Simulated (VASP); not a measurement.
# Ge3PbN (Pm-3m) in VASP: a series of runs

Runs on Ge3PbN. Level: PBE. Tasks: single point.

Program: VASP 6.6.1. These are calculated values, not measurements. Logs are shortened: lines on timing, memory, paths and dates and some standing lists are left out, and cuts for length are marked.

## 1. Starting point

The structure is cubic, space group Pm-3m (No. 221). The conventional cell has a = 5.412 Å, b = 5.412 Å, c = 5.412 Å, α = 90.00°, β = 90.00°, γ = 90.00°. Ge (site symmetry 4/mmm) is surrounded by 2 Pb at 2.71 Å. Around Pb (site symmetry m-3m) lie 6 Ge at 2.71 Å. N (site symmetry m-3m) is surrounded by 12 Ge at 3.83 Å.

The cell comes from a database or a generator and needn't be the stable form of this composition.

## 2. Single point, PBE

The input, INCAR:

```
PREC = Accurate ; ENCUT = 520
EDIFF = 1E-6 ; ISMEAR = 0
SIGMA = 0.1 ; LREAL = False
LASPH = True ; NELM = 100
ALGO = Fast ; ISIF = 2
LWAVE = False ; LCHARG = False
GGA = PE ; NBANDS = 38
```

The input, KPOINTS:

```
Automatic mesh
0
Gamma
  8 8 8
```

The input, POSCAR:

```
Ge3PbN
1.0
    5.4116669374      0.0000000000      0.0000000000
    0.0000000000      5.4116669374      0.0000000000
    0.0000000000      0.0000000000      5.4116669374
Ge Pb N
3 1 1
Direct
    0.0000000000      0.5000000000      0.5000000000
    0.5000000000      0.0000000000      0.5000000000
    0.5000000000      0.5000000000      0.0000000000
    0.5000000000      0.5000000000      0.5000000000
    0.0000000000      0.0000000000      0.0000000000
```

Potentials or basis: VASP PAW PBE potentials, release 64 (Ge_d, Pb_d, N).

On the command line:

```
cat potpaw_PBE.64/Ge_d/POTCAR potpaw_PBE.64/Pb_d/POTCAR potpaw_PBE.64/N/POTCAR > POTCAR
mpirun -np 1 vasp_std > vasp.out
```

OUTCAR:

```text
PREC = Accurate
   ENCUT = 520
   EDIFF = 1E-6
   ISMEAR = 0
   LREAL = False
   LASPH = True
   NELM = 100
   ISIF = 2
   GGA = PE

 ion  position               nearest neighbor table
   1  0.000  0.500  0.500-   4 2.71   4 2.71
   2  0.500  0.000  0.500-   4 2.71   4 2.71
   3  0.500  0.500  0.000-   4 2.71   4 2.71
   4  0.500  0.500  0.500-   1 2.71   2 2.71   3 2.71   3 2.71   2 2.71   1 2.71
   5  0.000  0.000  0.000-

  LATTYP: Found a simple cubic cell.
 ALAT       =     5.4116669374

  Lattice vectors:

 A1 = (   5.4116669374,   0.0000000000,   0.0000000000)
 A2 = (   0.0000000000,   5.4116669374,   0.0000000000)
 A3 = (   0.0000000000,   0.0000000000,   5.4116669374)

Analysis of symmetry for initial positions (statically):
=====================================================================
 Subroutine PRICEL returns:
 Original cell was already a primitive cell.

 Routine SETGRP: Setting up the symmetry group for a
 simple cubic supercell.

 Subroutine GETGRP returns: Found 48 space group operations
 (whereof 48 operations were pure point group operations)
 out of a pool of 48 trial point group operations.

The static configuration has the point symmetry O_h .

Analysis of symmetry for dynamics (positions and initial velocities):
=====================================================================
 Subroutine PRICEL returns:
 Original cell was already a primitive cell.

 Routine SETGRP: Setting up the symmetry group for a
 simple cubic supercell.

 Subroutine GETGRP returns: Found 48 space group operations
 (whereof 48 operations were pure point group operations)
 out of a pool of 48 trial point group operations.

The dynamic configuration has the point symmetry O_h .

 Subroutine INISYM returns: Found 48 space group operations
 (whereof 48 operations are pure point group operations),
 and found     1 'primitive' translations

----------------------------------------------------------------------------------------

                                     Primitive cell

  volume of cell :     158.4868

  direct lattice vectors                    reciprocal lattice vectors
     5.411666937  0.000000000  0.000000000     0.184785947  0.000000000  0.000000000
     0.000000000  5.411666937  0.000000000     0.000000000  0.184785947  0.000000000
     0.000000000  0.000000000  5.411666937     0.000000000  0.000000000  0.184785947

  length of vectors
     5.411666937  5.411666937  5.411666937     0.184785947  0.184785947  0.184785947

  position of ions in fractional coordinates (direct lattice)
     0.000000000  0.500000000  0.500000000
     0.500000000  0.000000000  0.500000000
     0.500000000  0.500000000  0.000000000
     0.500000000  0.500000000  0.500000000
     0.000000000  0.000000000  0.000000000

  ion indices of the primitive-cell ions
   primitive index   ion index
                 1           1
                 2           2
                 3           3
                 4           4
                 5           5

----------------------------------------------------------------------------------------

 KPOINTS: Automatic mesh

Automatic generation of k-mesh.
 Grid dimensions read from file:
 generate k-points for:    8    8    8

 Generating k-lattice:

  Cartesian coordinates                     Fractional coordinates (reciprocal lattice)
     0.023098243  0.000000000  0.000000000     0.125000000  0.000000000  0.000000000
     0.000000000  0.023098243  0.000000000     0.000000000  0.125000000  0.000000000
     0.000000000  0.000000000  0.023098243     0.000000000  0.000000000  0.125000000

  Length of vectors
     0.023098243  0.023098243  0.023098243

  Shift w.r.t. Gamma in fractional coordinates (k-lattice)
     0.000000000  0.000000000  0.000000000

 Subroutine IBZKPT returns following result:
 ===========================================

 Found     35 irreducible k-points:

 Following reciprocal coordinates:
            Coordinates               Weight
  0.000000  0.000000  0.000000      1.000000
  0.125000  0.000000  0.000000      6.000000
  0.250000  0.000000  0.000000      6.000000
  0.375000  0.000000  0.000000      6.000000
  0.500000  0.000000  0.000000      3.000000
  0.125000  0.125000  0.000000     12.000000
[... 16 lines left out ...]
  0.375000  0.375000  0.125000     24.000000
  0.500000  0.375000  0.125000     24.000000
 [... further k-points ...]
   k-points           NKPTS =     35   k-points in BZ     NKDIM =     35   number of bands    NBANDS=     38
   number of dos      NEDOS =    301   number of ions     NIONS =      5
   total plane-waves  NPLWV =  64000
   dimension x,y,z NGX =    40 NGY =   40 NGZ =   40
   dimension x,y,z NGXF=    80 NGYF=   80 NGZF=   80
   ions per type =               3   1   1
   NGX,Y,Z   is equivalent  to a cutoff of  12.29, 12.29, 12.29 a.u.
   NGXF,Y,Z  is equivalent  to a cutoff of  24.58, 24.58, 24.58 a.u.
 SYSTEM =  unknown system
   PREC   = accura    normal or accurate (medium, high low for compatibility)
   ISTART =      0    job   : 0-new  1-cont  2-samecut
   ICHARG =      2    charge: 1-file 2-atom 10-const
   ISPIN  =      1    spin polarized calculation?
   LNONCOLLINEAR =      F non collinear calculations
   LSORBIT =      F    spin-orbit coupling
   LASPH  =      T    aspherical Exc in radial PAW
   ENCUT  =  520.0 eV  38.22 Ry    6.18 a.u.  10.06 10.06 10.06*2*pi/ulx,y,z
   NELM   =    100;   NELMIN=  2; NELMDL= -5     # of ELM steps
   EDIFF  = 0.1E-05   stopping-criterion for ELM
   LREAL  =      F    real-space projection
   EDIFFG = 0.1E-04   stopping-criterion for IOM
   NSW    =      0    number of steps for IOM
   IBRION =     -1    ionic relax: 0-MD 1-quasi-New 2-CG
   NFREE  =      0    steps in history (QN), initial steepest desc. (CG)
   ISIF   =      2    stress and relaxation
   ISYM   =      2    0-nonsym 1-usesym 2-fastsym
   POTIM  = 0.5000    time-step for ionic-motion
   TEBEG  =    0.0;   TEEND  =   0.0 temperature during run
   PSTRESS=    0.0 pullay stress
   NELECT =      61.0000    total number of electrons
   NUPDOWN=      -1.0000    fix difference up-down
   EMIN   =  10.00;   EMAX   =-10.00  energy-range for DOS
   EFERMI =   0.00;   METHOD = LEGACY
   ISMEAR =     0;   SIGMA  =   0.10  broadening in eV -4-tet -1-fermi 0-gaus
   EFERMI_NEDOS =   21; number of points for ismear=-14 and -15
   IALGO  =     68    algorithm
   IMIX   =      4    mixing-type and parameters
     AMIX     =   0.40;   BMIX     =  1.00
     AMIX_MAG =   1.60;   BMIX_MAG =  1.00
  volume/ion in A,a.u.               =      31.70       213.90
  Fermi-wavevector in a.u.,A,eV,Ry     =   1.190841  2.250363 19.294447  1.418102
  Thomas-Fermi vector in A             =   2.326916
   LORBIT       =      0    0 simple, 1 ext, 2 COOP (PROOUT), +10 PAW based schemes
   GGA     = PE    functional components
   LHFCALC =     F    Hartree Fock is set to
   AEXX    =    0.0000 exact exchange contribution
   IVDW    =     0    specifies the selected vdW correction
   LEPSILON=     F    determine dielectric tensor
   LRPA    =     F    only Hartree local field effects (RPA)
 non-spin polarized calculation
 RMM-DIIS sequential band-by-band and
 Gauss-broadening in eV      SIGMA  =   0.10
  energy-cutoff  :      520.00
  volume of cell :      158.49
 maximum number of plane-waves:      4337
   NGX = 21   NGY = 21   NGZ = 21

 number of electron      60.9999902 magnetization

 Free energy of the ion-electron system (eV)
  ---------------------------------------------------
  ext. energy  EPLUGINS =         0.00000000
  ---------------------------------------------------
  free energy    TOTEN  =       -14.51934566 eV

  energy without entropy =      -14.50419039  energy(sigma->0) =      -14.51176803

 E-fermi :   2.0412     XC(G=0):  -8.4025

 val. band max:        1.9996099934   @ k =   0.3750   0.1250   0.0000
 cond. band min:       2.0555782088   @ k =   0.3750   0.3750   0.2500
 fundamental gap:      0.0559682154
 Fermi energy:         2.0412219589

 k-point     1 :       0.0000    0.0000    0.0000
  band No.  band energies     occupation
      1     -23.2511      2.00000
      2     -23.2511      2.00000
      3     -23.2501      2.00000
      4     -23.2469      2.00000
      5     -23.2469      2.00000
      6     -23.2469      2.00000
[... 30 lines left out ...]
     37       3.7842      0.00000
     38       7.7625      0.00000

 k-point     2 :       0.1250    0.0000    0.0000
  band No.  band energies     occupation
      1     -23.2510      2.00000
      2     -23.2509      2.00000
      3     -23.2496      2.00000
      4     -23.2469      2.00000
      5     -23.2469      2.00000
      6     -23.2469      2.00000
[... 30 lines left out ...]
     37       3.7035      0.00000
     38       7.9540      0.00000

 k-point     3 :       0.2500    0.0000    0.0000
  band No.  band energies     occupation
      1     -23.2510      2.00000
      2     -23.2503      2.00000
      3     -23.2488      2.00000
      4     -23.2468      2.00000
      5     -23.2468      2.00000
      6     -23.2468      2.00000
[... 30 lines left out ...]
     37       3.5252      0.00000
     38       7.9473      0.00000

 k-point     4 :       0.3750    0.0000    0.0000
  band No.  band energies     occupation
      1     -23.2510      2.00000
      2     -23.2495      2.00000
      3     -23.2484      2.00000
      4     -23.2468      2.00000
      5     -23.2468      2.00000
      6     -23.2468      2.00000
[... 30 lines left out ...]
     37       3.6738      0.00000
     38       7.2563      0.00000
[... 703 lines left out ...]
      4     -23.2477      2.00000
      5     -23.2465      2.00000
      6     -23.2460      2.00000
[... 30 lines left out ...]
     37       4.7752      0.00000
     38       5.9076      0.00000

 k-point    23 :       0.3750    0.3750    0.1250
  band No.  band energies     occupation
      1     -23.2499      2.00000
      2     -23.2495      2.00000
      3     -23.2481      2.00000
      4     -23.2478      2.00000
      5     -23.2465      2.00000
      6     -23.2459      2.00000
[... 30 lines left out ...]
     37       4.3563      0.00000
     38       6.9839      0.00000

 k-point    24 :       0.5000    0.3750    0.1250
  band No.  band energies     occupation
      1     -23.2498      2.00000
      2     -23.2493      2.00000
      3     -23.2485      2.00000
      4     -23.2479      2.00000
      5     -23.2465      2.00000
      6     -23.2458      2.00000
[... 30 lines left out ...]
     37       4.9176      0.00000
     38       5.7625      0.00000

 [... further k-points ...]

------------------------ aborting loop because EDIFF is reached ----------------------------------------

  FORCE on cell =-STRESS in cart. coord.  units (eV):
  Direction    XX          YY          ZZ          XY          YZ          ZX
  --------------------------------------------------------------------------------------
  -------------------------------------------------------------------------------------
  Total       -0.0487601     -0.0487601     -0.0487601     -0.0000000     -0.0000000     -0.0000000
  in kB       -0.4929265     -0.4929265     -0.4929265     -0.0000000     -0.0000000     -0.0000000
  external PRESSURE =      -0.4929265 kB  Pullay stress =       0.0000000 kB

 VOLUME and BASIS-vectors are now :
 -----------------------------------------------------------------------------
  energy-cutoff  :      520.00
  volume of cell :      158.49
      direct lattice vectors                 reciprocal lattice vectors
     5.411666937  0.000000000  0.000000000     0.184785947  0.000000000  0.000000000
     0.000000000  5.411666937  0.000000000     0.000000000  0.184785947  0.000000000
     0.000000000  0.000000000  5.411666937     0.000000000  0.000000000  0.184785947

 POSITION                                       TOTAL-FORCE (eV/Angst)
 -----------------------------------------------------------------------------------
      0.00000      2.70583      2.70583         0.000000      0.000000      0.000000
      2.70583      0.00000      2.70583         0.000000      0.000000      0.000000
      2.70583      2.70583      0.00000         0.000000      0.000000      0.000000
      2.70583      2.70583      2.70583         0.000000      0.000000      0.000000
      0.00000      0.00000      0.00000         0.000000      0.000000      0.000000
 -----------------------------------------------------------------------------------
    total drift:                               -0.000000     -0.000000     -0.000000

  FREE ENERGIE OF THE ION-ELECTRON SYSTEM (eV)
  ---------------------------------------------------
  free  energy   TOTEN  =       -14.5193456572 eV

  energy  without entropy=      -14.5041903948  energy(sigma->0) =      -14.51176803
```

Wall time 7.9 min (1 thread of Intel Xeon Platinum 8259CL at 2.50GHz (Skylake/Cascade Lake), shared host); peak memory 0.36 GiB.

What came out:

| Item | Value |
| --- | --- |
| Free energy | -14.5193 eV |
| Pressure | 0.0 GPa |
| Band gap on the k mesh | none (metal or under the smearing width) |

Levels at points of the mesh, in eV from the Fermi level:
```csv
k point,band 28,band 29,band 30,band 31,band 32,band 33,band 34,band 35
"(0.00, 0.00, 0.00)",-3.98,-0.37,-0.37,-0.37,1.03,1.03,1.03,1.74
"(0.50, 0.00, 0.00)",-0.69,-0.69,-0.35,-0.20,0.43,0.83,0.83,1.20
"(0.50, 0.50, 0.00)",-0.83,-0.83,-0.25,0.25,0.25,0.76,0.76,1.66
"(0.50, 0.50, 0.50)",-1.97,0.61,0.61,0.61,1.72,1.72,2.68,2.68
```

## 3. Single point, PBE

This run uses another cell than the first one, of 13.40 Å³/atom, 0.423 times its volume.

The input, INCAR:

```
SYSTEM = Ge3PbN
PREC = Accurate
ENCUT = 520
EDIFF = 1E-6
ISMEAR = 0
SIGMA = 0.1
LREAL = .False.
LASPH = .True.
NELM = 100
ALGO = Fast
ISIF = 2
LWAVE = .False.
LCHARG = .False.
GGA = PE
NBANDS = 38
```

The input, KPOINTS:

```
regular mesh
0
Gamma
  4 4 4
  0 0 0
```

Edit POSCAR of step 2 so:

```diff
@@ -2,5 +2,5 @@
 1.0
-    5.4116669374      0.0000000000      0.0000000000
-    0.0000000000      5.4116669374      0.0000000000
-    0.0000000000      0.0000000000      5.4116669374
+    4.0611046980      0.0000000000      0.0000000000
+    0.0000000000      4.0611046980      0.0000000000
+    0.0000000000      0.0000000000      4.0611046980
 Ge Pb N
```

Potentials or basis: VASP PAW PBE potentials, release 64 (Ge_d, Pb_d, N).

On the command line:

```
cat potpaw_PBE.64/Ge_d/POTCAR potpaw_PBE.64/Pb_d/POTCAR potpaw_PBE.64/N/POTCAR > POTCAR
mpirun -np 1 vasp_std > vasp.out
```

Run time: 25 s. Hardware: 1 thread of Intel Xeon 6975P-C (Granite Rapids), shared host; peak memory 0.17 GiB.

The run converged. Its results:

```
Free energy            : 9.3382 eV
Pressure               : 181.9 GPa
Band gap on the k mesh : none (metal or under the smearing width)
```

Levels at points of the mesh, in eV from the Fermi level:
| k point | band 28 | band 29 | band 30 | band 31 | band 32 | band 33 | band 34 | band 35 |
| --- | --- | --- | --- | --- | --- | --- | --- | --- |
| (0.00, 0.00, 0.00) | -1.87 | -1.87 | -1.87 | -0.26 | 0.79 | 0.79 | 0.79 | 3.89 |
| (0.50, 0.00, 0.00) | -3.17 | -3.17 | -1.47 | 0.53 | 0.84 | 1.60 | 1.60 | 1.68 |
| (0.50, 0.50, 0.00) | -2.70 | -2.70 | -2.17 | -0.49 | -0.49 | 1.62 | 1.62 | 6.18 |
| (0.50, 0.50, 0.50) | -6.02 | 1.32 | 1.32 | 1.32 | 6.02 | 6.48 | 6.49 | 6.51 |

Caveat: the k mesh is coarse (spacing up to 0.39 Å⁻¹), so the values aren't converged; the pressure on the cell as given is tens of GPa. The run has no spin-orbit coupling, so splittings on Pb are missing.

(Continued in part 2 of 2.)
